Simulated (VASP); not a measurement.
Output of a VASP run:

OSZICAR:
```
...
DAV:   4    -0.673189797576E+02    0.87691E-04   -0.83877E-04  1640   0.246E-01    0.258E-02
DAV:   5    -0.673189955524E+02   -0.15795E-04   -0.32598E-04  1440   0.156E-01    0.116E-02
DAV:   6    -0.673190471814E+02   -0.51629E-04   -0.14203E-04  1328   0.971E-02    0.687E-03
DAV:   7    -0.673190700872E+02   -0.22906E-04   -0.19178E-05  1400   0.343E-02    0.335E-03
DAV:   8    -0.673190692105E+02    0.87677E-06   -0.17070E-06  1200   0.109E-02
   4 F= -.67319069E+02 E0= -.67319069E+02  d E =-.207143E-02
       N       E                     dE             d eps       ncg     rms          rms(c)
DAV:   1    -0.673200926312E+02   -0.10225E-02   -0.42740E-01  1320   0.436E+00    0.328E-01
DAV:   2    -0.673202471119E+02   -0.15448E-03   -0.20528E-02  2072   0.131E+00    0.178E-01
DAV:   3    -0.673196430453E+02    0.60407E-03   -0.14901E-03  1544   0.355E-01    0.704E-02
DAV:   4    -0.673195917875E+02    0.51258E-04   -0.57049E-04  1656   0.202E-01    0.213E-02
DAV:   5    -0.673196039311E+02   -0.12144E-04   -0.22304E-04  1424   0.129E-01    0.961E-03
DAV:   6    -0.673196383357E+02   -0.34405E-04   -0.97689E-05  1328   0.804E-02    0.558E-03
DAV:   7    -0.673196547560E+02   -0.16420E-04   -0.13057E-05  1368   0.284E-02    0.277E-03
DAV:   8    -0.673196540978E+02    0.65813E-06   -0.11363E-06  1112   0.920E-03
   5 F= -.67319654E+02 E0= -.67319654E+02  d E =-.265632E-02
       N       E                     dE             d eps       ncg     rms          rms(c)
DAV:   1    -0.673324115363E+02   -0.12757E-01   -0.78201E-01  1904   0.896E+00    0.657E-01
DAV:   2    -0.673234585668E+02    0.89530E-02   -0.30495E-02  1672   0.208E+00    0.304E-01
DAV:   3    -0.673204189895E+02    0.30396E-02   -0.11307E-02  1688   0.128E+00    0.899E-02
DAV:   4    -0.673212721613E+02   -0.85317E-03   -0.25499E-03  1296   0.375E-01    0.462E-02
DAV:   5    -0.673212586648E+02    0.13496E-04   -0.54056E-04  1296   0.187E-01    0.321E-02
DAV:   6    -0.673213841417E+02   -0.12548E-03   -0.24587E-04  1392   0.117E-01    0.119E-02
DAV:   7    -0.673214022156E+02   -0.18074E-04   -0.32029E-05  1400   0.549E-02    0.394E-03
DAV:   8    -0.673214071115E+02   -0.48959E-05   -0.88696E-06  1144   0.310E-02    0.155E-03
DAV:   9    -0.673214119422E+02   -0.48308E-05   -0.16791E-06  1208   0.134E-02    0.778E-04
DAV:  10    -0.673214120422E+02   -0.10001E-06   -0.18607E-07   776   0.439E-03
   6 F= -.67321412E+02 E0= -.67321412E+02  d E =-.175794E-02
       N       E                     dE             d eps       ncg     rms          rms(c)
DAV:   1    -0.673352692989E+02   -0.13857E-01   -0.92912E-01  1904   0.976E+00    0.714E-01
DAV:   2    -0.673246645522E+02    0.10605E-01   -0.36019E-02  1672   0.226E+00    0.330E-01
DAV:   3    -0.673210739018E+02    0.35907E-02   -0.13382E-02  1688   0.139E+00    0.978E-02
DAV:   4    -0.673220969797E+02   -0.10231E-02   -0.30011E-03  1296   0.407E-01    0.503E-02
DAV:   5    -0.673220798972E+02    0.17082E-04   -0.63913E-04  1296   0.203E-01    0.349E-02
DAV:   6    -0.673222303069E+02   -0.15041E-03   -0.29269E-04  1392   0.128E-01    0.129E-02
DAV:   7    -0.673222527578E+02   -0.22451E-04   -0.38379E-05  1384   0.599E-02    0.427E-03
DAV:   8    -0.673222586412E+02   -0.58834E-05   -0.10382E-05  1152   0.333E-02    0.172E-03
DAV:   9    -0.673222643221E+02   -0.56809E-05   -0.19415E-06  1232   0.143E-02    0.878E-04
DAV:  10    -0.673222644370E+02   -0.11489E-06   -0.22092E-07   760   0.479E-03
   7 F= -.67322264E+02 E0= -.67322264E+02  d E =-.261034E-02
```

**OUTCAR**
```
------------------------ aborting loop because EDIFF is reached ----------------------------------------
  FORCE on cell =-STRESS in cart. coord.  units (eV):
  Direction    XX          YY          ZZ          XY          YZ          ZX
  --------------------------------------------------------------------------------------
  Total       -0.0138274      0.0713901     -0.0153627      0.0000000      0.0000000      0.0000000
  in kB       -0.2258807      1.1662063     -0.2509599      0.0000000      0.0000000      0.0000000
  external PRESSURE =       0.2297886 kB  Pullay stress =       0.0000000 kB
  volume of cell :       98.08
      direct lattice vectors                 reciprocal lattice vectors
     2.045623479 -5.862476711  0.000000000     0.244424258 -0.085288185  0.000000000
     2.045623479  5.862476711 -0.000000000     0.244424258  0.085288185 -0.000000000
     0.000000000  0.000000000  4.089179401     0.000000000  0.000000000  0.244547842
 POSITION                                       TOTAL-FORCE (eV/Angst)
 -----------------------------------------------------------------------------------
      2.04562     -4.36774      3.06688         0.000000     -0.008142      0.000000
      2.04562      4.36774      1.02229         0.000000      0.008142     -0.000000
      2.04562     -1.79733      3.06688         0.000000     -0.013838      0.000000
      2.04562      1.79733      1.02229         0.000000      0.013838     -0.000000
 -----------------------------------------------------------------------------------
    total drift:                               -0.000000      0.000000     -0.000000
  FREE ENERGIE OF THE ION-ELECTRON SYSTEM (eV)
  ---------------------------------------------------
  free  energy   TOTEN  =       -67.3222644370 eV

  energy  without entropy=      -67.3222644370  energy(sigma->0) =      -67.32226444

 reached required accuracy - stopping structural energy minimisation
```
(Selected blocks of OUTCAR.)

**POSCAR**
```
SnS
1
    2.0517054459    -5.7416517092    -0.0000000000
    2.0517054459     5.7416517092     0.0000000000
    0.0000000000     0.0000000000     4.0959080096
Sn S
2 2
Direct
  0.8747731502   0.1252268498   0.7500000000
  0.1252268498   0.8747731502   0.2500000000
  0.6514063981   0.3485936019   0.7500000000
  0.3485936019   0.6514063981   0.2500000000
```

**Question.** Reconstruct the remaining input files.

**Answer.** Several could match; the one computed here: the input of the run itself, r2SCAN meta-GGA, plane waves, VASP's PBE PAW potentials (set 64).

KPOINTS:
```
Automatic mesh
0
Gamma
5 5 5
0 0 0
```

**INCAR**
```
SYSTEM = SnS
PREC = Accurate; ENCUT = 400; LREAL = .FALSE.
LASPH = .TRUE.
EDIFF = 1E-6; NELM = 100; ALGO = Normal
LMAXMIX = 4; LMIXTAU = .TRUE.
ISMEAR = 0; SIGMA = 0.05
METAGGA = R2SCAN
IBRION = 2; NSW = 60; ISIF = 3
EDIFFG = -0.02
LWAVE = .FALSE.; LCHARG = .FALSE.
```

POTCAR, in this order: Sn_d S (PBE.64 set). Program: vasp_std.

The structure comes from a computed database's SnS entry (Cmcm); how it stands against other phases isn't given here. This run relaxes it. Symmetry was kept, so distortions that lower it aren't found. The start is the result of an earlier pass.
